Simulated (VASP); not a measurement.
Finite-displacement phonons of Cu (fcc) against the size of the supercell. All values below come from PBE GGA, VASP's PBE PAW potentials (set 64) (plane waves; VASP).

Negative values stand for imaginary modes; in small cells they may come from force constants cut short. The supercells repeat the one-atom primitive cell. At 1×1×1, displacing the atom shifts the whole crystal, so no restoring force arises and the zeros there are an artefact, not Cu's phonons.

```json
[
 {"supercell": "1×1×1", "highest frequency on the path (cm⁻¹)": "0", "lowest frequency (cm⁻¹)": "0"},
 {"supercell": "2×2×2", "highest frequency on the path (cm⁻¹)": "245", "lowest frequency (cm⁻¹)": "0"},
 {"supercell": "3×3×3", "highest frequency on the path (cm⁻¹)": "246", "lowest frequency (cm⁻¹)": "0"},
 {"supercell": "4×4×4", "highest frequency on the path (cm⁻¹)": "(withheld)", "lowest frequency (cm⁻¹)": "(withheld)"}
]
```

Q: What belongs in the gaps?

A: 
- 4×4×4, highest frequency on the path (cm⁻¹): 243
- 4×4×4, lowest frequency (cm⁻¹): 0

Runs of the series that failed, ran out of time, didn't relax or are held back are left out.

The compound is Cu in the fcc structure.
